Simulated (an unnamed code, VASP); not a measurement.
# Cross-check of PdPt (Pd-Pt stack, (100) layers) between VASP and the unnamed code, part 2 of 2

Aim: how closely do two programs agree when they are given the same cell, functional and k mesh? The cell is taken from a series of runs on this material, whose earlier steps may have relaxed, scaled, displaced or heated it; both programs get it as it stands.

VASP 6.6.1 and the unnamed code.

So far: The starting structure; the unnamed code: zone-centre phonons, PBEsol.

## (3) VASP: zone-centre phonons, PBEsol

Level of this step: PBEsol; plane waves and PAW (Pd, Pt) (VASP).

The same cell, functional, mesh and smearing now go to VASP, with its own data sets.

Lines of VASP's logs that name or quote its potential files are left out.

Input file INCAR:

```
SYSTEM = PdPt
PREC = Accurate
ENCUT = 500
EDIFF = 1E-08
NELM = 120
ISMEAR = 1
SIGMA = 0.2
LREAL = .FALSE.
ALGO = Normal
GGA = PS
NBANDS = 16
LASPH = .TRUE.
LORBIT = 11
LWAVE = .FALSE.
LCHARG = .FALSE.
ISIF = 2
IBRION = 8
GGA_COMPAT = .FALSE.
NELMDL = -8
```

Input file POSCAR:

```
PdPt
1.0
    2.6028873913      0.0000000000      0.0000000000
    0.0000000000      2.6028873913      0.0000000000
    0.0000000000      0.0000000000     27.7199997952
Pd Pt
1 1
Direct
    0.0000000000      0.0000000000      0.1970990859
    0.5000000000      0.5000000000      0.2704333851
```

Input file KPOINTS:

```
Automatic mesh
0
Gamma
9 9 1
0 0 0
```

Potentials, in the order of the species: Pd and Pt (PBE family, release 64).

Started as:

```sh
$ mpirun -np 1 vasp_std
```

Numbers of over 12 decimals in the logs are rounded to 6 here.

The log of the run:

```text
[banner, memory and clock lines left out]
running    1 mpi-ranks, on    1 nodes
 distrk:  each k-point on    1 cores,    1 groups
 distr:  one band on    1 cores,    1 groups

 POSCAR found type information on POSCAR PdPt
 POSCAR found :  2 types and       2 ions
|                                                                             |
|               ----> ADVICE to this user running VASP <----                  |
|                                                                             |
|     You enforced a specific xc type in the INCAR file but a different       |
|     [... a line on the potential file left out ...]
|     I HOPE YOU KNOW WHAT YOU ARE DOING!                                     |
|                                                                             |

 LDA part: xc-table for (Slater+PW92), standard interpolation
 POSCAR, INCAR and KPOINTS ok, starting setup
 FFT: planning ... GRIDC
 FFT: planning ... GRID_SOFT
 FFT: planning ... GRID
 WAVECAR not read
 entering main loop
       N       E                     dE             d eps       ncg     rms          rms(c)
DAV:   1     0.126882219557E+03    0.12688E+03   -0.71584E+03   488   0.912E+02
DAV:   2    -0.693647306545E+01   -0.13382E+03   -0.12545E+03   696   0.183E+02
DAV:   3    -0.119132970519E+02   -0.49768E+01   -0.49187E+01   528   0.437E+01
DAV:   4    -0.119730877349E+02   -0.59791E-01   -0.59753E-01   744   0.494E+00
DAV:   5    -0.119736849889E+02   -0.59725E-03   -0.59725E-03   600   0.402E-01
DAV:   6    -0.119737173050E+02   -0.32316E-04   -0.32316E-04   696   0.699E-02
DAV:   7    -0.119737195196E+02   -0.22146E-05   -0.22147E-05   688   0.111E-02
DAV:   8    -0.119737195428E+02   -0.23196E-07   -0.23205E-07   656   0.951E-04    0.131E+01
DAV:   9    -0.122179628675E+02   -0.24424E+00   -0.99908E+00   584   0.251E+01    0.112E+01
DAV:  10    -0.125321771394E+02   -0.31421E+00   -0.10330E+01   600   0.382E+01    0.942E+00
DAV:  11    -0.112901472166E+02    0.12420E+01   -0.22313E+00   576   0.165E+01    0.240E+00
DAV:  12    -0.112130525702E+02    0.77095E-01   -0.80816E-01   624   0.961E+00    0.177E+00
DAV:  13    -0.111897702579E+02    0.23282E-01   -0.26820E-01   600   0.463E+00    0.492E-01
DAV:  14    -0.111865631508E+02    0.32071E-02   -0.15079E-02   584   0.109E+00    0.143E-01
[...]
DAV:  25    -0.111862597602E+02   -0.33169E-05   -0.61026E-08   504   0.932E-04    0.190E-04
DAV:  26    -0.111862631718E+02   -0.34116E-05   -0.12455E-07   576   0.767E-04    0.120E-04
DAV:  27    -0.111862641526E+02   -0.98076E-06   -0.29791E-08   520   0.601E-04    0.192E-04
DAV:  28    -0.111862644241E+02   -0.27155E-06   -0.60403E-09   496   0.437E-04    0.300E-05
DAV:  29    -0.111862645087E+02   -0.84640E-07   -0.12946E-09   496   0.114E-04    0.432E-05
DAV:  30    -0.111862645389E+02   -0.30194E-07   -0.18966E-10   496   0.418E-05    0.379E-05
DAV:  31    -0.111862645514E+02   -0.12494E-07   -0.16234E-10   472   0.961E-05    0.889E-06
DAV:  32    -0.111862645563E+02   -0.49017E-08   -0.16220E-11   488   0.249E-05
   1 F= -.11186265E+02 E0= -.11183637E+02  d E =-.788337E-02
 Linear response reoptimize wavefunctions to high precision
DAV:   1    -0.111862645572E+02   -0.87334E-09    0.14377E-11   488   0.115E-05
DAV:   2    -0.111862645572E+02   -0.21828E-10    0.15500E-11   424   0.318E-06
 Linear response DOF=           4
 Linear response progress:
  Degree of freedom:   1/  4
       N       E                     dE             d eps       ncg     rms          rms(c)
RMM:   1    -0.242312144241E+00   -0.24231E+00   -0.23606E-01  1354   0.344E+00
RMM:   2    -0.240787357884E+00    0.15248E-02   -0.36089E-03  1210   0.443E-01    0.975E-02
RMM:   3    -0.240494129171E+00    0.29323E-03   -0.14411E-04  1205   0.907E-02    0.552E-02
RMM:   4    -0.240330476387E+00    0.16365E-03   -0.28570E-04  1381   0.975E-02    0.544E-02
RMM:   5    -0.240290543012E+00    0.39933E-04   -0.18604E-05  1401   0.328E-02    0.141E-02
RMM:   6    -0.240252565850E+00    0.37977E-04   -0.45205E-06  1361   0.117E-02    0.670E-03
RMM:   7    -0.240198829745E+00    0.53736E-04   -0.75378E-07  1385   0.547E-03    0.587E-04
RMM:   8    -0.240195821354E+00    0.30084E-05    0.12415E-07  1411   0.112E-03    0.394E-04
RMM:   9    -0.240193192198E+00    0.26292E-05   -0.75482E-08  1404   0.339E-04    0.995E-05
RMM:  10    -0.240192227735E+00    0.96446E-06    0.73178E-09  1417   0.986E-05    0.193E-05
RMM:  11    -0.240192246299E+00   -0.18564E-07   -0.28897E-11  1416   0.258E-05    0.776E-06
RMM:  12    -0.240192285897E+00   -0.39598E-07   -0.31161E-09  1421   0.135E-05    0.299E-06
RMM:  13    -0.240192286384E+00   -0.48699E-09   -0.22896E-08  1344   0.743E-06    0.940E-07
 first order change of Fermi-energy   0.60788E-03
 force on displaced ion       1 direction 1 :  -2.584   0.000   0.004
 Linear response progress:
  Degree of freedom:   2/  4
       N       E                     dE             d eps       ncg     rms          rms(c)
RMM:   1    -0.305938212381E+00   -0.30594E+00   -0.23712E-01   851   0.358E+00
RMM:   2    -0.305741917699E+00    0.19629E-03   -0.42528E-03   751   0.485E-01    0.286E-01
RMM:   3    -0.307825206420E+00   -0.20833E-02   -0.20151E-03   831   0.283E-01    0.440E-01
RMM:   4    -0.306120420359E+00    0.17048E-02   -0.21866E-03   844   0.291E-01    0.207E-01
RMM:   5    -0.306218403958E+00   -0.97984E-04   -0.29626E-04   832   0.106E-01    0.191E-02
RMM:   6    -0.306172984222E+00    0.45420E-04   -0.78546E-06   824   0.188E-02    0.880E-03
RMM:   7    -0.306087810075E+00    0.85174E-04   -0.29156E-06   827   0.108E-02    0.413E-03
RMM:   8    -0.306081400997E+00    0.64091E-05   -0.18243E-07   844   0.278E-03    0.612E-04
RMM:   9    -0.306081588804E+00   -0.18781E-06   -0.17778E-08   844   0.756E-04    0.247E-04
RMM:  10    -0.306084665878E+00   -0.30771E-05   -0.14170E-08   867   0.413E-04    0.143E-04
RMM:  11    -0.306087459102E+00   -0.27932E-05   -0.24969E-08   866   0.478E-04    0.111E-04
RMM:  12    -0.306090912613E+00   -0.34535E-05   -0.27252E-08   895   0.319E-04    0.785E-05
RMM:  13    -0.306091014541E+00   -0.10193E-06   -0.31113E-08   882   0.123E-04    0.305E-05
RMM:  14    -0.306090765125E+00    0.24942E-06   -0.15283E-07   897   0.117E-04    0.245E-05
RMM:  15    -0.306090813489E+00   -0.48364E-07   -0.35057E-07   900   0.706E-05    0.165E-05
RMM:  16    -0.306090916602E+00   -0.10311E-06   -0.10267E-07   900   0.404E-05    0.580E-06
RMM:  17    -0.306090917416E+00   -0.81356E-09   -0.56845E-08   897   0.353E-05    0.299E-06
 first order change of Fermi-energy   0.50212E+00
 force on displaced ion       1 direction 3 :  -0.000  -0.000  -6.575
 Linear response progress:
  Degree of freedom:   3/  4
       N       E                     dE             d eps       ncg     rms          rms(c)
RMM:   1    -0.230685773912E+00   -0.23069E+00   -0.23274E-01  1364   0.334E+00
RMM:   2    -0.228748792727E+00    0.19370E-02   -0.37352E-03  1219   0.435E-01    0.123E-01
RMM:   3    -0.228086391664E+00    0.66240E-03   -0.29933E-04  1204   0.116E-01    0.679E-02
RMM:   4    -0.227725353431E+00    0.36104E-03   -0.51374E-04  1371   0.127E-01    0.541E-02
RMM:   5    -0.227688387383E+00    0.36966E-04   -0.26139E-05  1399   0.382E-02    0.171E-02
RMM:   6    -0.227656941607E+00    0.31446E-04   -0.10842E-05  1345   0.187E-02    0.684E-03
RMM:   7    -0.227604410156E+00    0.52531E-04   -0.49445E-07  1382   0.520E-03    0.665E-04
RMM:   8    -0.227598002076E+00    0.64081E-05    0.62534E-08  1403   0.103E-03    0.460E-04
RMM:   9    -0.227594370049E+00    0.36320E-05   -0.67777E-08  1397   0.475E-04    0.111E-04
RMM:  10    -0.227593618914E+00    0.75113E-06    0.99178E-09  1408   0.126E-04    0.217E-05
RMM:  11    -0.227593794240E+00   -0.17533E-06   -0.48421E-09  1413   0.369E-05    0.878E-06
RMM:  12    -0.227593830223E+00   -0.35983E-07   -0.16342E-08  1390   0.179E-05    0.250E-06
RMM:  13    -0.227593856975E+00   -0.26752E-07   -0.37516E-08  1381   0.805E-06    0.677E-07
RMM:  14    -0.227593859231E+00   -0.22557E-08   -0.52706E-09  1141   0.543E-06    0.354E-07
 first order change of Fermi-energy  -0.31070E-02
 force on displaced ion       2 direction 1 :  -2.564   0.000   0.005
 Linear response progress:
  Degree of freedom:   4/  4
       N       E                     dE             d eps       ncg     rms          rms(c)
RMM:   1    -0.326909755203E+00   -0.32691E+00   -0.24202E-01   843   0.352E+00
RMM:   2    -0.325638702420E+00    0.12711E-02   -0.50942E-03   743   0.494E-01    0.258E-01
RMM:   3    -0.325513119370E+00    0.12558E-03   -0.56144E-04   782   0.151E-01    0.172E-01
RMM:   4    -0.326761856613E+00   -0.12487E-02   -0.12142E-03   849   0.218E-01    0.273E-01
RMM:   5    -0.326058727641E+00    0.70313E-03   -0.83613E-04   855   0.173E-01    0.784E-02
RMM:   6    -0.325911479948E+00    0.14725E-03   -0.61069E-05   825   0.512E-02    0.107E-02
RMM:   7    -0.325822157126E+00    0.89323E-04   -0.25333E-06   831   0.104E-02    0.684E-03
RMM:   8    -0.325794068428E+00    0.28089E-04   -0.45318E-07   840   0.417E-03    0.497E-04
RMM:   9    -0.325788671217E+00    0.53972E-05   -0.14038E-08   839   0.768E-04    0.230E-04
RMM:  10    -0.325788049044E+00    0.62217E-06   -0.75421E-09   855   0.410E-04    0.141E-04
RMM:  11    -0.325788082305E+00   -0.33261E-07   -0.50983E-09   849   0.171E-04    0.568E-05
RMM:  12    -0.325788642787E+00   -0.56048E-06   -0.18707E-08   878   0.228E-04    0.371E-05
RMM:  13    -0.325789303991E+00   -0.66120E-06   -0.57778E-08   881   0.862E-05    0.210E-05
RMM:  14    -0.325789304956E+00   -0.96527E-09   -0.18505E-07   880   0.567E-05    0.119E-05
RMM:  15    -0.325789401688E+00   -0.96732E-07   -0.89813E-08   891   0.398E-05    0.565E-06
RMM:  16    -0.325789431695E+00   -0.30007E-07   -0.49563E-08   892   0.288E-05    0.330E-06
RMM:  17    -0.325789442086E+00   -0.10391E-07   -0.19389E-08   843   0.207E-05    0.160E-06
RMM:  18    -0.325789440417E+00    0.16689E-08   -0.14734E-08   802   0.113E-05    0.886E-07
 first order change of Fermi-energy  -0.50158E+00
 force on displaced ion       2 direction 3 :   0.000  -0.000  -6.570
 Linear response finished
```

OUTCAR, selected parts (step 3):

```text
ion  position               nearest neighbor table
   1  0.000  0.000  0.197-   2 2.74   2 2.74   2 2.74   2 2.74
   2  0.500  0.500  0.270-   1 2.74   1 2.74   1 2.74   1 2.74

  LATTYP: Found a simple tetragonal cell.
 ALAT       =     2.6028873913
 C/A-ratio  =    10.6497115042

 Subroutine GETGRP returns: Found  8 space group operations
 (whereof  8 operations were pure point group operations)

The static configuration has the point symmetry C_4v.

 Found     15 irreducible k-points:

   k-points           NKPTS =     15   k-points in BZ     NKDIM =     15   number of bands    NBANDS=     16

   dimension x,y,z NGX =    20 NGY =   20 NGZ =  210
   dimension x,y,z NGXF=    40 NGYF=   40 NGZF=  420

   ENCUT  =  500.0 eV  36.75 Ry    6.06 a.u.   4.75  4.75 50.54*2*pi/ulx,y,z

   NELECT =      20.0000    total number of electrons

 k-points in reciprocal lattice and weights: Automatic mesh
   0.00000000  0.00000000  0.00000000       0.012
   0.11111111  0.00000000  0.00000000       0.049
   0.22222222  0.00000000  0.00000000       0.049
   0.33333333  0.00000000  0.00000000       0.049
   0.44444444  0.00000000  0.00000000       0.049
   0.11111111  0.11111111  0.00000000       0.049
   0.22222222  0.11111111  0.00000000       0.099
   0.33333333  0.11111111  0.00000000       0.099
   0.44444444  0.11111111  0.00000000       0.099
[...]
0.44444444  0.33333333  0.00000000       0.099
   0.44444444  0.44444444  0.00000000       0.049

 average (electrostatic) potential at core
       1 -83.0381       2 -76.4674

  Total        0.0669273      0.0669273     -0.2050100      0.0000000     -0.0000000      0.0000000
  in kB        0.5709654      0.5709654     -1.7489673      0.0000000     -0.0000000      0.0000000
  external PRESSURE =      -0.2023455 kB  Pullay stress =       0.0000000 kB

  energy-cutoff  :      500.00
  volume of cell :      187.80
      direct lattice vectors                 reciprocal lattice vectors
     2.602887391  0.000000000  0.000000000     0.384188730  0.000000000  0.000000000
     0.000000000  2.602887391  0.000000000     0.000000000  0.384188730  0.000000000
     0.000000000  0.000000000 27.719999795     0.000000000  0.000000000  0.036075036

 POSITION                                       TOTAL-FORCE (eV/Angst)
 -----------------------------------------------------------------------------------
      0.00000      0.00000      5.46359        -0.000000     -0.000000      0.092354
      1.30144      1.30144      7.49641         0.000000      0.000000     -0.092354
 -----------------------------------------------------------------------------------
    total drift:                                0.000000      0.000000      0.000092

 Eigenvectors and eigenvalues of the dynamical matrix
 ----------------------------------------------------

   1 f  =    4.830180 THz    30.348919 2PiTHz  161.117477 cm-1    19.976012 meV
             X         Y         Z           dx          dy          dz
      0.000000  0.000000  5.463587    -0.000000    0.000000    0.804473
      1.301444  1.301444  7.496413     0.000000   -0.000000   -0.593989

   2 f  =    3.024122 THz    19.001120 2PiTHz  100.873858 cm-1    12.506759 meV
             X         Y         Z           dx          dy          dz
      0.000000  0.000000  5.463587     0.796475   -0.120167   -0.000000
      1.301444  1.301444  7.496413    -0.585978    0.088409   -0.000000

   3 f  =    3.024122 THz    19.001120 2PiTHz  100.873858 cm-1    12.506759 meV
             X         Y         Z           dx          dy          dz
      0.000000  0.000000  5.463587     0.120167    0.796475    0.000000
      1.301444  1.301444  7.496413    -0.088409   -0.585978    0.000000

   4 f/i=    0.000733 THz     0.004604 2PiTHz    0.024442 cm-1     0.003030 meV
             X         Y         Z           dx          dy          dz
      0.000000  0.000000  5.463587     0.000000    0.000000   -0.593989
      1.301444  1.301444  7.496413     0.000000    0.000000   -0.804473

   5 f/i=    0.005641 THz     0.035443 2PiTHz    0.188162 cm-1     0.023329 meV
             X         Y         Z           dx          dy          dz
      0.000000  0.000000  5.463587    -0.560013    0.193836    0.000000
      1.301444  1.301444  7.496413    -0.761183    0.263466    0.000000

   6 f/i=    0.005641 THz     0.035443 2PiTHz    0.188162 cm-1     0.023329 meV
             X         Y         Z           dx          dy          dz
      0.000000  0.000000  5.463587     0.193836    0.560013    0.000000
      1.301444  1.301444  7.496413     0.263466    0.761183    0.000000

 ELASTIC MODULI CONTR FROM IONIC RELAXATION (kBar)
 Direction    XX          YY          ZZ          XY          YZ          ZX
 --------------------------------------------------------------------------------
 XX        -120.6641   -120.6641   -168.6985      0.0000      0.0000      0.0000
 YY        -120.6641   -120.6641   -168.6985      0.0000      0.0000      0.0000
 ZZ        -168.6985   -168.6985   -235.8546      0.0000      0.0000      0.0000
 XY           0.0000      0.0000      0.0000      0.0000      0.0000      0.0000
 YZ           0.0000      0.0000      0.0000      0.0000    -67.3922     -0.0000
 ZX           0.0000      0.0000      0.0000      0.0000     -0.0000    -42.2927
 --------------------------------------------------------------------------------
```

## (4) Differences

Known differences besides the potentials themselves: the unnamed code cuts the interaction across the vacuum, VASP repeats the sheet without a dipole correction; VASP's run holds the zone centre alone; the data sets hold 36 valence electrons in the unnamed code (on its default PAW (the set named soft_2) files) and 20 in VASP; the cutoff is 420 eV in the unnamed code and 500 eV in VASP; the unnamed code makes its cores anew for this functional, VASP keeps those of its PBE data sets. Total energies have different zeros and are not compared.

Compared:

```tsv
quantity	unnamed code	VASP	difference
optical mode 1 to 2 (cm⁻¹)	101.1	100.9	+0.24 %
optical mode 3 (cm⁻¹)	161.5	161.1	+0.23 %
```

Modes are paired by rising frequency, not by their patterns, so a pair may set unlike modes beside each other; they are those without the splitting of longitudinal modes. Where the cell holds vacuum, a pressure given here is an average over it and none of the material.

## (5) Summary of results

```json
{
  "r.m.s. difference of the optical zone-centre modes, each program's sorted by frequency (zone-centre phonons, PBEsol)": "0.29 cm⁻¹"
}
```

In words: The r.m.s. difference of the optical zone-centre modes, each program's sorted by frequency is 0.29 cm⁻¹ (zone-centre phonons, PBEsol). The data sets hold unlike numbers of valence electrons (36 in the unnamed code and 20 in VASP), so part of the differences may come from the potentials. How closely two codes agree says nothing of how well the functional describes the real material.

[Lines on the potential files, build, host, timing and source positions are cut from VASP's logs without a mark.]

[Logs are printed without paths, hosts, clocks, repeated set-up lines and the standing remarks that a program may print on its own settings, such as how far it seeks lower states.]

[Hosts, paths, dates, database ids (printed as entryN), source tags and the programs' standing remarks are cut or masked in the printed files.]

[VASP runs that did not converge can be left out without a line of their own.]
